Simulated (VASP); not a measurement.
# BH5BrN (a cell with a defect) in VASP: a series of runs

BH5BrN (a cell with a defect) is run at these levels: PBE; tasks: single point, molecular dynamics.

Program: VASP 6.6.1. These are calculated values, not measurements. Logs are shortened: lines on timing, memory, paths and dates and some standing lists are left out, and cuts for length are marked.

## Step 1: The cell of the first run

The cell holds a defect, 16 atoms: a = 4.576 Å, b = 4.639 Å, c = 8.733 Å, α = 90.48°, β = 90.30°, γ = 81.25°.

## Step 2: Single point, PBE

INCAR reads:

```
SYSTEM = BH5BrN
ALGO = Normal
EDIFF = 1E-6
ENCUT = 520
GGA = PE
GGA_COMPAT = .FALSE.
ISIF = 2
ISMEAR = -1
LASPH = .TRUE.
LCHARG = .TRUE.
LELF = .TRUE.
LREAL = .FALSE.
LVHAR = .TRUE.
LWAVE = .FALSE.
NBANDS = 34
NELM = 120
PREC = Accurate
SIGMA = 0.05
```

KPOINTS reads:

```
k-points
0
G
  3 3 2
  0 0 0
```

POSCAR reads:

```
BH5BrN
1.0
    3.4755520000      2.9759200000      0.0120060000
    3.5177230000     -3.0236440000      0.0196780000
   -0.0391920000      0.0107400000     -8.7329660000
Br B H N
2 2 10 2
Direct
    0.6392137352      0.3409666385      0.1585467001
    0.3535492961      0.6528237233      0.6636045506
    0.8345703499      0.0960172936      1.0000482402
    1.0237432227      0.3630280046      0.8854298444
    0.1009355450      0.8685757784      0.4627405702
    0.0750226412      0.7107939404      0.3974352728
    0.6749159411      0.0436625241      0.8981453989
    0.3220129894      0.9199116601      0.4048860501
    0.2237833353      0.7860416866      0.9602352134
    0.7656109519      0.1966839526      0.4598984208
    0.0170010936      0.7484998596      0.1086792386
    0.9640498897      0.2569027771      0.6137050935
    0.2368038780     -0.0014780524      0.1064710411
    0.7376634358     -0.0004279900      0.6040538765
    0.1034572014      0.8971138083      0.0451051238
    0.8840346951      0.1023254981      0.5512428746
```

Potentials or basis: VASP PAW PBE potentials, release 64 (Br, B, H, N).

Run with:

```sh
$ cat potpaw_PBE.64/Br/POTCAR potpaw_PBE.64/B/POTCAR potpaw_PBE.64/H/POTCAR potpaw_PBE.64/N/POTCAR > POTCAR
$ mpirun -np 1 vasp_std > vasp.out
```

OUTCAR:

```text
SYSTEM = BH5BrN
   EDIFF = 1E-6
   ENCUT = 520
   GGA = PE
   ISIF = 2
   ISMEAR = -1
   LASPH = .TRUE.
   LREAL = .FALSE.
   NELM = 120
   PREC = Accurate

 ion  position               nearest neighbor table
   1  0.639  0.341  0.159-   3 1.92
   2  0.354  0.653  0.664-
   3  0.835  0.096  0.000-   7 1.20  15 1.47   4 1.91   1 1.92
   4  0.024  0.363  0.885-   3 1.91
   5  0.101  0.869  0.463-
   6  0.075  0.711  0.397-
   7  0.675  0.044  0.898-   3 1.20
   8  0.322  0.920  0.405-
   9  0.224  0.786  0.960-  15 1.01
  10  0.766  0.197  0.460-  16 1.03
  11  0.017  0.748  0.109-  15 1.02
  12  0.964  0.257  0.614-  16 1.01
  13  0.237  0.999  0.106-  15 0.98
  14  0.738  1.000  0.604-  16 1.00
  15  0.103  0.897  0.045-  13 0.98   9 1.01  11 1.02   3 1.47
  16  0.884  0.102  0.551-  14 1.00  12 1.01  10 1.03

  LATTYP: Found a triclinic cell.
 ALAT       =     4.6386620234
 B/A-ratio  =     1.5076566424
 C/A-ratio  =     2.2814451506
 COS(alpha) =     0.0004079295
 COS(beta)  =     0.3655887758
 COS(gamma) =     0.7627905625

  Lattice vectors:

 A1 = (  -3.5177230000,   3.0236440000,  -0.0196780000)
 A2 = (  -6.9932750000,   0.0477240000,  -0.0316840000)
 A3 = (  -0.0029790000,   5.9888240000,   8.7252940000)

Analysis of symmetry for initial positions (statically):
=====================================================================
 Subroutine PRICEL returns:
 Original cell was already a primitive cell.

 Routine SETGRP: Setting up the symmetry group for a
 triclinic supercell.

 Subroutine GETGRP returns: Found  1 space group operations
 (whereof  1 operations were pure point group operations)
 out of a pool of  2 trial point group operations.

The static configuration has the point symmetry C_1 .

Analysis of symmetry for dynamics (positions and initial velocities):
=====================================================================
 Subroutine PRICEL returns:
 Original cell was already a primitive cell.

 Routine SETGRP: Setting up the symmetry group for a
 triclinic supercell.

 Subroutine GETGRP returns: Found  1 space group operations
 (whereof  1 operations were pure point group operations)
 out of a pool of  2 trial point group operations.

The dynamic configuration has the point symmetry C_1 .

 Subroutine INISYM returns: Found  1 space group operations
 (whereof  1 operations are pure point group operations),
 and found     1 'primitive' translations

----------------------------------------------------------------------------------------

                                     Primitive cell

  volume of cell :     183.1900

  direct lattice vectors                    reciprocal lattice vectors
     3.475552000  2.975920000  0.012006000     0.144140888  0.167691383 -0.000440648
     3.517723000 -3.023644000  0.019678000     0.141867664 -0.165682664 -0.000840437
    -0.039192000  0.010740000 -8.732966000     0.000517834 -0.000142792 -0.114511133

  length of vectors
     4.575555234  4.638662023  8.733060547     0.221127089  0.218123556  0.114512393

  position of ions in fractional coordinates (direct lattice)
     0.639213735  0.340966638  0.158546700
     0.353549296  0.652823723  0.663604551
     0.834570350  0.096017294  0.000048240
     0.023743223  0.363028005  0.885429844
     0.100935545  0.868575778  0.462740570
     0.075022641  0.710793940  0.397435273
[... 8 lines left out ...]
     0.103457201  0.897113808  0.045105124
     0.884034695  0.102325498  0.551242875

  ion indices of the primitive-cell ions
   primitive index   ion index
                 1           1
                 2           2
                 3           3
                 4           4
                 5           5
                 6           6
[... 8 lines left out ...]
                15          15
                16          16

----------------------------------------------------------------------------------------

 KPOINTS: k-points

Automatic generation of k-mesh.
 Grid dimensions read from file:
 generate k-points for:    3    3    2

 Generating k-lattice:

  Cartesian coordinates                     Fractional coordinates (reciprocal lattice)
     0.048046963  0.055897128 -0.000146883     0.333333333 -0.000000000  0.000000000
     0.047289221 -0.055227555 -0.000280146    -0.000000000  0.333333333  0.000000000
     0.000258917 -0.000071396 -0.057255566     0.000000000  0.000000000  0.500000000

  Length of vectors
     0.073709030  0.072707852  0.057256196

  Shift w.r.t. Gamma in fractional coordinates (k-lattice)
     0.000000000  0.000000000  0.000000000

 Subroutine IBZKPT returns following result:
 ===========================================

 Found     10 irreducible k-points:

 Following reciprocal coordinates:
            Coordinates               Weight
  0.000000  0.000000  0.000000      1.000000
  0.333333 -0.000000  0.000000      2.000000
 -0.000000  0.333333  0.000000      2.000000
  0.333333  0.333333  0.000000      2.000000
 -0.333333  0.333333 -0.000000      2.000000
  0.000000  0.000000  0.500000      1.000000
  0.333333 -0.000000  0.500000      2.000000
 -0.000000  0.333333  0.500000      2.000000
  0.333333  0.333333  0.500000      2.000000
 -0.333333  0.333333  0.500000      2.000000
   k-points           NKPTS =     10   k-points in BZ     NKDIM =     10   number of bands    NBANDS=     34
   number of dos      NEDOS =    301   number of ions     NIONS =     16
   total plane-waves  NPLWV =  90720
   dimension x,y,z NGX =    36 NGY =   36 NGZ =   70
   dimension x,y,z NGXF=    72 NGYF=   72 NGZF=  140
   ions per type =               2   2  10   2
   NGX,Y,Z   is equivalent  to a cutoff of  13.08, 12.90, 13.33 a.u.
   NGXF,Y,Z  is equivalent  to a cutoff of  26.16, 25.80, 26.65 a.u.
 SYSTEM =  BH5BrN
   PREC   = accura    normal or accurate (medium, high low for compatibility)
   ISTART =      0    job   : 0-new  1-cont  2-samecut
   ICHARG =      2    charge: 1-file 2-atom 10-const
   ISPIN  =      1    spin polarized calculation?
   LNONCOLLINEAR =      F non collinear calculations
   LSORBIT =      F    spin-orbit coupling
   LASPH  =      T    aspherical Exc in radial PAW
   ENCUT  =  520.0 eV  38.22 Ry    6.18 a.u.   8.51  8.62 16.24*2*pi/ulx,y,z
   NELM   =    120;   NELMIN=  2; NELMDL= -5     # of ELM steps
   EDIFF  = 0.1E-05   stopping-criterion for ELM
   LREAL  =      F    real-space projection
   EDIFFG = 0.1E-04   stopping-criterion for IOM
   NSW    =      0    number of steps for IOM
   IBRION =     -1    ionic relax: 0-MD 1-quasi-New 2-CG
   NFREE  =      0    steps in history (QN), initial steepest desc. (CG)
   ISIF   =      2    stress and relaxation
   ISYM   =      2    0-nonsym 1-usesym 2-fastsym
   POTIM  = 0.5000    time-step for ionic-motion
   TEBEG  =    0.0;   TEEND  =   0.0 temperature during run
   PSTRESS=    0.0 pullay stress
   NELECT =      40.0000    total number of electrons
   NUPDOWN=      -1.0000    fix difference up-down
   EMIN   =  10.00;   EMAX   =-10.00  energy-range for DOS
   EFERMI =   0.00;   METHOD = LEGACY
   ISMEAR =    -1;   SIGMA  =   0.05  broadening in eV -4-tet -1-fermi 0-gaus
   EFERMI_NEDOS =   21; number of points for ismear=-14 and -15
   IALGO  =     38    algorithm
   IMIX   =      4    mixing-type and parameters
     AMIX     =   0.40;   BMIX     =  1.00
     AMIX_MAG =   1.60;   BMIX_MAG =  1.00
  volume/ion in A,a.u.               =      11.45        77.26
  Fermi-wavevector in a.u.,A,eV,Ry     =   0.985812  1.862915 13.222495  0.971826
  Thomas-Fermi vector in A             =   2.117147
   LORBIT       =      0    0 simple, 1 ext, 2 COOP (PROOUT), +10 PAW based schemes
   GGA     = PE    functional components
   LHFCALC =     F    Hartree Fock is set to
   AEXX    =    0.0000 exact exchange contribution
   IVDW    =     0    specifies the selected vdW correction
   LEPSILON=     F    determine dielectric tensor
   LRPA    =     F    only Hartree local field effects (RPA)
 non-spin polarized calculation
  energy-cutoff  :      520.00
  volume of cell :      183.19
 maximum number of plane-waves:      4951
 NGX is ok and might be reduce to    36
   NGX = 17   NGY = 17   NGZ = 33

 number of electron      39.9999996 magnetization

 Free energy of the ion-electron system (eV)
  ---------------------------------------------------
  ext. energy  EPLUGINS =         0.00000000
  ---------------------------------------------------
  free energy    TOTEN  =       -62.47071615 eV

  energy without entropy =      -62.46153210  energy(sigma->0) =      -62.46612412

 E-fermi :   0.9200     XC(G=0):  -7.8609

 val. band max:        0.7738117737   @ k =  -0.3333   0.3333  -0.0000
 cond. band min:       1.0854876434   @ k =  -0.3333   0.3333  -0.0000
 fundamental gap:      0.3116758697
 Fermi energy:         0.9199731276

 k-point     1 :       0.0000    0.0000    0.0000
  band No.  band energies     occupation
      1     -20.0784      2.00000
      2     -16.6383      2.00000
      3     -15.9250      2.00000
      4     -13.3907      2.00000
      5      -9.9127      2.00000
      6      -9.6066      2.00000
[... 24 lines left out ...]
     31       7.9940      0.00000
     32       8.0139      0.00000

 k-point     2 :       0.3333   -0.0000    0.0000
  band No.  band energies     occupation
      1     -20.0466      2.00000
      2     -16.5993      2.00000
      3     -15.9723      2.00000
      4     -13.4250      2.00000
      5     -10.0006      2.00000
      6      -9.6069      2.00000
[... 24 lines left out ...]
     31       7.8893      0.00000
     32       8.0852      0.00000
[... 243 lines left out ...]
     31       8.0759      0.00000
     32       8.5470      0.00000

 k-point    10 :      -0.3333    0.3333    0.5000
  band No.  band energies     occupation
      1     -20.0251      2.00000
      2     -16.5765      2.00000
      3     -15.9670      2.00000
      4     -13.4149      2.00000
      5     -10.1630      2.00000
      6      -9.6811      2.00000
[... 24 lines left out ...]
     31       8.0212      0.00000
     32       8.5202      0.00000
 [bands above 32 left out]

------------------------ aborting loop because EDIFF is reached ----------------------------------------

  FORCE on cell =-STRESS in cart. coord.  units (eV):
  Direction    XX          YY          ZZ          XY          YZ          ZX
  --------------------------------------------------------------------------------------
  -------------------------------------------------------------------------------------
  Total        1.0815913      8.7489640      5.0992666     -0.8746671     -0.3631212     -3.2984001
  in kB        9.4595831     76.5183252     44.5981190     -7.6498272     -3.1758535    -28.8477640
  external PRESSURE =      43.5253424 kB  Pullay stress =       0.0000000 kB

 VOLUME and BASIS-vectors are now :
 -----------------------------------------------------------------------------
  energy-cutoff  :      520.00
  volume of cell :      183.19
      direct lattice vectors                 reciprocal lattice vectors
     3.475552000  2.975920000  0.012006000     0.144140888  0.167691383 -0.000440648
     3.517723000 -3.023644000  0.019678000     0.141867664 -0.165682664 -0.000840437
    -0.039192000  0.010740000 -8.732966000     0.000517834 -0.000142792 -0.114511133

 POSITION                                       TOTAL-FORCE (eV/Angst)
 -----------------------------------------------------------------------------------
      3.41483      0.87299     -1.37020         0.023938     -0.902514     -1.259948
      3.49922     -0.91464     -5.77814         0.322098      0.619178     -1.168247
      3.23835      2.19329      0.01149         2.468285     -1.602029      3.799251
      1.32485     -1.01750     -7.72500        -0.959666     -0.353383     -0.143012
      3.38808     -2.32092     -4.02279        -0.273261     -0.888071      0.427167
      2.74554     -1.92166     -3.45590         0.688564      0.084364      0.573894
[... 8 lines left out ...]
      3.51360     -2.40419     -0.37501        -2.135428      0.561221     -0.494130
      3.41086      2.32734     -4.80136         0.024078     -0.067028      1.654184
 -----------------------------------------------------------------------------------
    total drift:                                0.000020     -0.000389     -0.000020

  FREE ENERGIE OF THE ION-ELECTRON SYSTEM (eV)
  ---------------------------------------------------
  free  energy   TOTEN  =       -62.4707161495 eV

  energy  without entropy=      -62.4615320960  energy(sigma->0) =      -62.46612412
```

It took 2.8 min on 1 thread of Intel Xeon 8259CL, shared host; peak memory 0.31 GiB.

Results:

* Free energy: -62.4707 eV
* Pressure: 4.4 GPa
* Largest force: 4.806 eV/Å
* Band gap on the k mesh: 0.31 eV

Forces in eV/Å, atoms in the order of the input:
```
Br   0.024 -0.903 -1.260
Br   0.322  0.619 -1.168
B    2.468 -1.602  3.799
B   -0.960 -0.353 -0.143
H   -0.273 -0.888  0.427
H    0.689  0.084  0.574
H   -0.686  0.382 -0.132
H   -0.847  0.790 -0.290
H   -0.179  0.440  1.113
H    0.338 -0.188 -0.147
H   -0.233  1.008 -0.862
H    0.411 -0.190 -0.457
H    1.823  0.390 -1.581
H   -0.786 -0.083 -1.035
N   -2.135  0.561 -0.494
N    0.024 -0.067  1.654
```

Caveat: the k points lie up to 0.46 Å⁻¹ apart.

[end of part 1 of 2]

The gap in the log of VASP goes by the Fermi energy; the results here count the filled bands.